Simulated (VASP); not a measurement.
VASP runs on FePt (L1_0) share one base input (PBE GGA, plane waves, VASP's PBE PAW potentials (set 64)) and change the settings named in each case.

File POSCAR:
```
FePt
1
    2.7274710000     0.0000000000     0.0000000000
    0.0000000000     2.7940870000     0.0000000000
    0.0000000000     0.0000000000     3.6769520000
Fe Pt
1 1
Direct
  0.0000000000   0.0000000000   0.0000000000
  0.5282590000   0.5000000000   0.5000000000
```

### KPOINTS
```
Regular mesh
0
Gamma
  12 12 9
```

INCAR:
```
# general
SYSTEM   =  FePt
PREC     =  Accurate
ENCUT    =  400
LREAL    =  .False.
LASPH    =  .True.

# electronic loop
EDIFF    =  1E-6
NELM     =  100
ALGO     =  Normal
LMAXMIX  =  6

# smearing
ISMEAR   =  1
SIGMA    =  0.1

# functional
GGA      =  PE

# spin
ISPIN    =  2
MAGMOM   =  3.0 0.0

# ions
ISIF     =  2

# output
LWAVE    =  .False.
LCHARG   =  .False.
LORBIT   =  10
```

POTCAR, in this order: Fe Pt (PBE.64 set). Program: vasp_std.

```csv
change,E(σ→0) (eV/atom),pressure (GPa),largest force (eV/Å),moment (μB),−TS (eV)
base run,-7.3876,0.20,0.320,3.35,-0.0008
"ISPIN = 1, the spin start removed",-6.9928,-16.05,0.307,-,0.0009
MAGMOM = 0 0,-6.9928,-16.07,0.307,0.00,0.0009
MAGMOM = 0.6 0.0,-6.9928,-16.10,0.307,0.00,0.0009
MAGMOM = 5.0 0.0,-7.3876,0.20,0.320,3.35,-0.0008
NUPDOWN = 0,-6.9928,-16.11,0.307,0.00,0.0009
NUPDOWN = 1,(withheld),(withheld),(withheld),1.00,-0.0008
NUPDOWN = 2,-7.1923,-8.04,0.314,2.00,-0.0001
NUPDOWN = 3,(withheld),(withheld),(withheld),3.00,0.0007
```

Task: What belongs in the gaps?

Result: 
- NUPDOWN = 1, E(σ→0) (eV/atom): -7.0440
- NUPDOWN = 1, pressure (GPa): -13.00
- NUPDOWN = 1, largest force (eV/Å): 0.288
- NUPDOWN = 3, E(σ→0) (eV/atom): -7.3647
- NUPDOWN = 3, pressure (GPa): -2.42
- NUPDOWN = 3, largest force (eV/Å): 0.325

Unless said otherwise, spin-orbit coupling is left out, though it shifts the bands of the heavy elements here.

Left out are runs that ran out of time, are held back, or changed the cell or the kind of run, fixed moments of cells without a moment, rows past the twelfth, gaps on odd meshes, pressures of charged cells and columns that move by less than the noise.

The compound is FePt in the L1_0 structure. The cell was not relaxed at this level, it is distorted from the ideal structure.
